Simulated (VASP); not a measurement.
These are r2SCAN meta-GGA, VASP's PBE PAW potentials (set 64) (plane waves; VASP) values and carry that method's errors.

A VASP calculation is set up with these files.

POSCAR:
```
MnSb
1
    0.0000000000     2.8140143271     2.8140143271
    2.8140143271    -0.0000000000     2.8140143271
    2.8140143271     2.8140143271     0.0000000000
Mn Sb
1 1
Direct
  0.0000000000   0.0000000000   1.0000000000
  0.5000000000   0.5000000000   0.5000000000
```

### KPOINTS
```
Regular mesh
0
G
  13 13 13
```

**KPOINTS_OPT**
```
k-points along high-symmetry lines
10
Line-mode
Reciprocal
  0.000000   0.000000   0.000000 ! GAMMA
  0.500000   0.000000   0.500000 ! X

  0.500000   0.000000   0.500000 ! X
  0.625000   0.250000   0.625000 ! U

  0.375000   0.375000   0.750000 ! K
  0.000000   0.000000   0.000000 ! GAMMA

  0.000000   0.000000   0.000000 ! GAMMA
  0.500000   0.500000   0.500000 ! L

  0.500000   0.500000   0.500000 ! L
  0.500000   0.250000   0.750000 ! W

  0.500000   0.250000   0.750000 ! W
  0.500000   0.000000   0.500000 ! X
```

**INCAR**
```
# general
SYSTEM =MnSb
PREC   =Accurate
ENCUT  =400
LREAL  =F
LASPH  =T

# electronic loop
EDIFF  =1E-7
NELM   =100
ALGO   =Normal
LMAXMIX=4
LMIXTAU=T

# smearing
ISMEAR =-5

# functional
METAGGA=R2SCAN

# spin
ISPIN  =2
MAGMOM =4.1 -0.2

# ions
ISIF   =2

# output
LWAVE  =F
LCHARG =F
LORBIT =11
NEDOS  =601
```

POTCAR, in this order: Mn_pv Sb (PBE.64 set). Program: vasp_std.

Unless said otherwise, spin-orbit coupling is left out, though it shifts the bands of the heavy elements here.

Predict the energy per atom (σ→0), cell moment, band gap (over mesh and band path).

```json
{
  "energy per atom (σ→0)": "-20418 meV/atom",
  "cell_moment": "4.03 μB",
  "band gap (over mesh and band path)": "none (metal, semimetal or under 0.01 eV)"
}
```

File OSZICAR:
```
...
DAV:  16    -0.408362515302E+02   -0.92031E-05   -0.53886E-06  5460   0.214E-02    0.138E-03
DAV:  17    -0.408362517368E+02   -0.20661E-06   -0.15515E-07  5530   0.317E-03    0.874E-04
DAV:  18    -0.408362510403E+02    0.69643E-06   -0.90234E-09  3087   0.907E-04    0.343E-04
DAV:  19    -0.408362506440E+02    0.39630E-06   -0.59501E-09  2919   0.774E-04    0.213E-04
DAV:  20    -0.408362508222E+02   -0.17815E-06   -0.10787E-09  2849   0.394E-04    0.360E-05
DAV:  21    -0.408362508796E+02   -0.57441E-07   -0.19097E-10  2800   0.148E-04
   1 F= -.40836251E+02 E0= -.40836251E+02  d E =0.000000E+00  mag=     4.0319
       N       E                     dE             ncg
```

The structure was generated: MnSb was put into the rock salt type (Fm-3m), which need not be its known phase. It was relaxed first, which changed the volume by -18 %.
